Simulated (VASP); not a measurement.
## TlRu: single point with PBE

Crystal: TlRu.

```
Tl Ru
1.0
     3.65845    0.00000    0.00000
    -1.82923    3.16831    0.00000
     0.00000    0.00000    3.71522
Tl Ru
1 1
Direct
  0.00000 0.00000 0.50000
  0.66667 0.33333 0.00000
```

The cell was built by a generator and needn't be a form met in nature.

* Program: VASP 6.6.1
* Task: single point
* Functional: PBE
* Potentials or basis: VASP PAW PBE potentials, release 64 (Tl_d, Ru_pv)
* Cutoff: 520 eV
* k mesh: 8 × 8 × 7
* Occupations: fermi-dirac, width 0.05 eV
* Spin: no spin polarisation
* Further INCAR settings: ALGO = Normal; EDIFF = 1e-07; NBANDS = 20

```json
{
  "Pressure": "-6.1 GPa",
  "Band gap on the k mesh": "none (metal or under the smearing width)"
}
```

Stress tensor (GPa, compression positive):
```
-7.48  0.00  0.00
 0.00 -7.48  0.00
 0.00  0.00 -3.32
```

Levels at points of the mesh, in eV from the Fermi level:
| k point | band 10 | band 11 | band 12 | band 13 | band 14 | band 15 | band 16 | band 17 | band 18 | band 19 |
| --- | --- | --- | --- | --- | --- | --- | --- | --- | --- | --- |
| (0.00, 0.00, 0.00) | -1.59 | -1.34 | -1.34 | -0.25 | -0.25 | 3.38 | 7.66 | 8.33 | 8.33 | 9.96 |
| (0.50, 0.00, 0.00) | -3.39 | -1.38 | -1.32 | -0.13 | 0.01 | 0.98 | 3.68 | 8.29 | 8.36 | 9.61 |

Run time: 21 s on 1 thread of AMD EPYC 7R13 Processor (Zen 3), with other jobs on the host, peak memory 0.14 GiB.

Spin-orbit coupling is left out, which matters for the levels of Tl.
